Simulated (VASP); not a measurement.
# CsZn4As3 (P1) in VASP: single point with PBEsol

Aim: the single point of CsZn4As3 with PBEsol.

All numbers are computed with VASP 6.6.1; they aren't measurements. Logs are shortened: lines on timing, memory, paths and dates and some standing lists are left out, and cuts for length are marked.

## (1) The cell of the first run

The typed cell holds 8 atoms: a = 4.145 Å, b = 4.145 Å, c = 10.290 Å, α = 90.00°, β = 90.00°, γ = 90.00°.

## (2) Single point, PBEsol

Input file INCAR:

```
SYSTEM = CsZn4As3
ALGO = Normal
EDIFF = 1E-6
ENCUT = 400
GGA = PS
GGA_COMPAT = .False.
ISIF = 2
ISMEAR = -1
LASPH = .True.
LCHARG = .False.
LREAL = .False.
LWAVE = .False.
NBANDS = 46
NELM = 120
PREC = Accurate
SIGMA = 0.1
```

Input file KPOINTS:

```
k-points
0
Gamma
  4 4 2
  0 0 0
```

Input file POSCAR:

```
CsZn4As3
1.0
    4.1453360000      0.0000000000      0.0000000000
    0.0000000000      4.1453360000      0.0000000000
    0.0000000000      0.0000000000     10.2903000000
Cs Zn As
1 4 3
Direct
    0.0016621089     -0.0025821791      0.5001231257
    0.0028938547      0.4966282588      0.1610074536
    0.5077976791     -0.0008057248      0.1545152231
   -0.0032359259      0.4975734175      0.8403826905
    0.4806729780     -0.0013374067      0.8422587291
    0.5089244877      0.5077277210      0.2932407218
    0.5013596003      0.5028431953      0.7085169529
   -0.0031230279      0.0073055598      0.0019829354
```

Potentials or basis: VASP PAW PBE potentials, release 64 (Cs_sv, Zn, As).

Launch:

```
$ cat potpaw_PBE.64/Cs_sv/POTCAR potpaw_PBE.64/Zn/POTCAR potpaw_PBE.64/As/POTCAR > POTCAR
$ mpirun -np 1 vasp_std > vasp.out
```

OUTCAR:

```text
SYSTEM = CsZn4As3
   EDIFF = 1E-6
   ENCUT = 400
   GGA = PS
   ISIF = 2
   ISMEAR = -1
   LASPH = .True.
   LREAL = .False.
   NELM = 120
   PREC = Accurate

 ion  position               nearest neighbor table
   1  0.002  0.997  0.500-
   2  0.003  0.497  0.161-   6 2.46   6 2.50   8 2.61   8 2.68   3 2.91   3 2.93   3 2.94   3 2.95

   3  0.508  0.999  0.155-   6 2.49   6 2.55   8 2.56   8 2.64   2 2.91   2 2.93   2 2.94   2 2.95

   4  0.997  0.498  0.840-   7 2.46   7 2.49   8 2.63   8 2.69   5 2.88   5 2.89   5 2.98   5 2.98

   5  0.481  0.999  0.842-   7 2.48   7 2.50   8 2.59   8 2.70   4 2.88   4 2.89   4 2.98   4 2.98

   6  0.509  0.508  0.293-   2 2.46   3 2.49   2 2.50   3 2.55
   7  0.501  0.503  0.709-   4 2.46   5 2.48   4 2.49   5 2.50
   8  0.997  0.007  0.002-   3 2.56   5 2.59   2 2.61   4 2.63   3 2.64   2 2.68   4 2.69   5 2.70

  LATTYP: Found a simple tetragonal cell.
 ALAT       =     4.1453360000
 C/A-ratio  =     2.4823801979

  Lattice vectors:

 A1 = (   4.1453360000,   0.0000000000,   0.0000000000)
 A2 = (   0.0000000000,   4.1453360000,   0.0000000000)
 A3 = (   0.0000000000,   0.0000000000,  10.2903000000)

Analysis of symmetry for initial positions (statically):
=====================================================================
 Subroutine PRICEL returns:
 Original cell was already a primitive cell.

 Routine SETGRP: Setting up the symmetry group for a
 simple tetragonal supercell.

 Subroutine GETGRP returns: Found  1 space group operations
 (whereof  1 operations were pure point group operations)
 out of a pool of 16 trial point group operations.

The static configuration has the point symmetry C_1 .

Analysis of symmetry for dynamics (positions and initial velocities):
=====================================================================
 Subroutine PRICEL returns:
 Original cell was already a primitive cell.

 Routine SETGRP: Setting up the symmetry group for a
 simple tetragonal supercell.

 Subroutine GETGRP returns: Found  1 space group operations
 (whereof  1 operations were pure point group operations)
 out of a pool of 16 trial point group operations.

The dynamic configuration has the point symmetry C_1 .

 Subroutine INISYM returns: Found  1 space group operations
 (whereof  1 operations are pure point group operations),
 and found     1 'primitive' translations

----------------------------------------------------------------------------------------

                                     Primitive cell

  volume of cell :     176.8266

  direct lattice vectors                    reciprocal lattice vectors
     4.145336000  0.000000000  0.000000000     0.241234969  0.000000000  0.000000000
     0.000000000  4.145336000  0.000000000     0.000000000  0.241234969  0.000000000
     0.000000000  0.000000000 10.290300000     0.000000000  0.000000000  0.097178897

  length of vectors
     4.145336000  4.145336000 10.290300000     0.241234969  0.241234969  0.097178897

  position of ions in fractional coordinates (direct lattice)
     0.001662109  0.997417821  0.500123126
     0.002893855  0.496628259  0.161007454
     0.507797679  0.999194275  0.154515223
     0.996764074  0.497573418  0.840382691
     0.480672978  0.998662593  0.842258729
     0.508924488  0.507727721  0.293240722
     0.501359600  0.502843195  0.708516953
     0.996876972  0.007305560  0.001982935

  ion indices of the primitive-cell ions
   primitive index   ion index
                 1           1
                 2           2
                 3           3
                 4           4
                 5           5
                 6           6
                 7           7
                 8           8

----------------------------------------------------------------------------------------

 KPOINTS: k-points

Automatic generation of k-mesh.
 Grid dimensions read from file:
 generate k-points for:    4    4    2

 Generating k-lattice:

  Cartesian coordinates                     Fractional coordinates (reciprocal lattice)
     0.060308742  0.000000000  0.000000000     0.250000000  0.000000000  0.000000000
     0.000000000  0.060308742  0.000000000     0.000000000  0.250000000  0.000000000
     0.000000000  0.000000000  0.048589448     0.000000000  0.000000000  0.500000000

  Length of vectors
     0.060308742  0.060308742  0.048589448

  Shift w.r.t. Gamma in fractional coordinates (k-lattice)
     0.000000000  0.000000000  0.000000000

 Subroutine IBZKPT returns following result:
 ===========================================

 Found     20 irreducible k-points:

 Following reciprocal coordinates:
            Coordinates               Weight
  0.000000  0.000000  0.000000      1.000000
  0.250000  0.000000  0.000000      2.000000
  0.000000  0.250000  0.000000      2.000000
  0.500000  0.000000  0.000000      1.000000
  0.000000  0.500000  0.000000      1.000000
  0.250000  0.250000  0.000000      2.000000
[... 12 lines left out ...]
 -0.250000  0.500000  0.500000      2.000000
  0.500000  0.500000  0.500000      1.000000
   k-points           NKPTS =     20   k-points in BZ     NKDIM =     20   number of bands    NBANDS=     46
   number of dos      NEDOS =    301   number of ions     NIONS =      8
   total plane-waves  NPLWV =  54880
   dimension x,y,z NGX =    28 NGY =   28 NGZ =   70
   dimension x,y,z NGXF=    56 NGYF=   56 NGZF=  140
   ions per type =               1   4   3
   NGX,Y,Z   is equivalent  to a cutoff of  11.23, 11.23, 11.31 a.u.
   NGXF,Y,Z  is equivalent  to a cutoff of  22.46, 22.46, 22.62 a.u.
 SYSTEM =  CsZn4As3
   PREC   = accura    normal or accurate (medium, high low for compatibility)
   ISTART =      0    job   : 0-new  1-cont  2-samecut
   ICHARG =      2    charge: 1-file 2-atom 10-const
   ISPIN  =      1    spin polarized calculation?
   LNONCOLLINEAR =      F non collinear calculations
   LSORBIT =      F    spin-orbit coupling
   LASPH  =      T    aspherical Exc in radial PAW
   ENCUT  =  400.0 eV  29.40 Ry    5.42 a.u.   6.76  6.76 16.78*2*pi/ulx,y,z
   NELM   =    120;   NELMIN=  2; NELMDL= -5     # of ELM steps
   EDIFF  = 0.1E-05   stopping-criterion for ELM
   LREAL  =      F    real-space projection
   EDIFFG = 0.1E-04   stopping-criterion for IOM
   NSW    =      0    number of steps for IOM
   IBRION =     -1    ionic relax: 0-MD 1-quasi-New 2-CG
   NFREE  =      0    steps in history (QN), initial steepest desc. (CG)
   ISIF   =      2    stress and relaxation
   ISYM   =      2    0-nonsym 1-usesym 2-fastsym
   POTIM  = 0.5000    time-step for ionic-motion
   TEBEG  =    0.0;   TEEND  =   0.0 temperature during run
   PSTRESS=    0.0 pullay stress
   NELECT =      72.0000    total number of electrons
   NUPDOWN=      -1.0000    fix difference up-down
   EMIN   =  10.00;   EMAX   =-10.00  energy-range for DOS
   EFERMI =   0.00;   METHOD = LEGACY
   ISMEAR =    -1;   SIGMA  =   0.10  broadening in eV -4-tet -1-fermi 0-gaus
   EFERMI_NEDOS =   21; number of points for ismear=-14 and -15
   IALGO  =     38    algorithm
   IMIX   =      4    mixing-type and parameters
     AMIX     =   0.40;   BMIX     =  1.00
     AMIX_MAG =   1.60;   BMIX_MAG =  1.00
  volume/ion in A,a.u.               =      22.10       149.16
  Fermi-wavevector in a.u.,A,eV,Ry     =   1.213398  2.292989 20.032319  1.472334
  Thomas-Fermi vector in A             =   2.348851
   LORBIT       =      0    0 simple, 1 ext, 2 COOP (PROOUT), +10 PAW based schemes
   GGA     = PS    functional components
   LHFCALC =     F    Hartree Fock is set to
   AEXX    =    0.0000 exact exchange contribution
   IVDW    =     0    specifies the selected vdW correction
   LEPSILON=     F    determine dielectric tensor
   LRPA    =     F    only Hartree local field effects (RPA)
 non-spin polarized calculation
  energy-cutoff  :      400.00
  volume of cell :      176.83
 maximum number of plane-waves:      3257
   NGX = 13   NGY = 13   NGZ = 33

 number of electron      71.9999957 magnetization

 Free energy of the ion-electron system (eV)
  ---------------------------------------------------
  ext. energy  EPLUGINS =         0.00000000
  ---------------------------------------------------
  free energy    TOTEN  =       -24.58537115 eV

  energy without entropy =      -24.55321258  energy(sigma->0) =      -24.56929187

 E-fermi :   3.2406     XC(G=0):  -9.9953

 val. band max:        3.2294373762   @ k =   0.0000   0.0000   0.0000
 cond. band min:       3.6866236805   @ k =   0.5000   0.5000   0.0000
 fundamental gap:      0.4571863042
 Fermi energy:         3.2406236760

 k-point     1 :       0.0000    0.0000    0.0000
  band No.  band energies     occupation
      1     -18.9156      2.00000
      2      -9.3118      2.00000
      3      -8.5534      2.00000
      4      -7.8140      2.00000
      5      -5.6860      2.00000
      6      -5.4311      2.00000
[... 38 lines left out ...]
     45       7.5741      0.00000
     46       7.9108      0.00000

 k-point     2 :       0.2500    0.0000    0.0000
  band No.  band energies     occupation
      1     -18.8783      2.00000
      2      -8.9915      2.00000
      3      -8.2616      2.00000
      4      -7.8749      2.00000
      5      -5.8084      2.00000
      6      -5.7331      2.00000
[... 38 lines left out ...]
     45       7.5581      0.00000
     46       8.1256      0.00000

 k-point     3 :       0.0000    0.2500    0.0000
  band No.  band energies     occupation
      1     -18.8783      2.00000
      2      -8.9978      2.00000
      3      -8.2672      2.00000
      4      -7.8846      2.00000
      5      -5.8119      2.00000
      6      -5.7348      2.00000
[... 822 lines left out ...]
     45       8.7558      0.00000
     46       8.8553      0.00000

 k-point    20 :       0.5000    0.5000    0.5000
  band No.  band energies     occupation
      1     -18.7715      2.00000
      2      -8.0110      2.00000
      3      -7.5387      2.00000
      4      -7.4168      2.00000
      5      -6.2061      2.00000
      6      -6.1990      2.00000
[... 38 lines left out ...]
     45      10.7983      0.00000
     46      10.8072      0.00000

------------------------ aborting loop because EDIFF is reached ----------------------------------------

  FORCE on cell =-STRESS in cart. coord.  units (eV):
  Direction    XX          YY          ZZ          XY          YZ          ZX
  --------------------------------------------------------------------------------------
  -------------------------------------------------------------------------------------
  Total        1.0570978      0.4037250     -0.4090256     -0.0112268     -0.0563192     -0.3216194
  in kB        9.5780755      3.6580422     -3.7060691     -0.1017232     -0.5102929     -2.9141055
  external PRESSURE =       3.1766828 kB  Pullay stress =       0.0000000 kB

 VOLUME and BASIS-vectors are now :
 -----------------------------------------------------------------------------
  energy-cutoff  :      400.00
  volume of cell :      176.83
      direct lattice vectors                 reciprocal lattice vectors
     4.145336000  0.000000000  0.000000000     0.241234969  0.000000000  0.000000000
     0.000000000  4.145336000  0.000000000     0.000000000  0.241234969  0.000000000
     0.000000000  0.000000000 10.290300000     0.000000000  0.000000000  0.097178897

 POSITION                                       TOTAL-FORCE (eV/Angst)
 -----------------------------------------------------------------------------------
      0.00689      4.13463      5.14642         0.012983      0.042033     -0.015115
      0.01200      2.05869      1.65681         0.165230      0.037584     -0.118765
      2.10499      4.14200      1.59001        -0.150275      0.116302      0.093008
      4.13192      2.06261      8.64779         0.017487      0.021641      0.223582
      1.99255      4.13979      8.66710         0.145642      0.070557      0.111728
      2.10966      2.10470      3.01753        -0.130239     -0.152615     -0.227914
      2.07830      2.08445      7.29085        -0.046401     -0.078062      0.095575
      4.13239      0.03028      0.02041        -0.014428     -0.057441     -0.162100
 -----------------------------------------------------------------------------------
    total drift:                                0.000507     -0.005167     -0.000890

  FREE ENERGIE OF THE ION-ELECTRON SYSTEM (eV)
  ---------------------------------------------------
  free  energy   TOTEN  =       -24.5853711547 eV

  energy  without entropy=      -24.5532125770  energy(sigma->0) =      -24.56929187
```

Run time: 2.7 min. Hardware: 1 thread of Intel Xeon 8481C, shared host; peak memory 0.27 GiB.

Results:

```
Free energy            : -24.5854 eV
Pressure               : 0.3 GPa
Largest force          : 0.304 eV/Å
Band gap on the k mesh : zero (bands 36 and 37 overlap by 0.06 eV)
```

Forces on the atoms (eV/Å):
```
Cs   0.013  0.042 -0.015
Zn   0.165  0.038 -0.119
Zn  -0.150  0.116  0.093
Zn   0.017  0.022  0.224
Zn   0.146  0.071  0.112
As  -0.130 -0.153 -0.228
As  -0.046 -0.078  0.096
As  -0.014 -0.057 -0.162
```

Stress tensor (GPa, compression positive):
```
 0.96 -0.01 -0.29
-0.01  0.37 -0.05
-0.29 -0.05 -0.37
```

Caveat: the k points lie up to 0.38 Å⁻¹ apart; semilocal functionals underestimate gaps, and a narrow one can read as zero; the PAW data sets were made with another functional, which shifts forces and pressure a little; spin-orbit coupling is left out, which moves the levels of the heavy elements.

The gap in the log of VASP goes by the Fermi energy; the results here count the filled bands.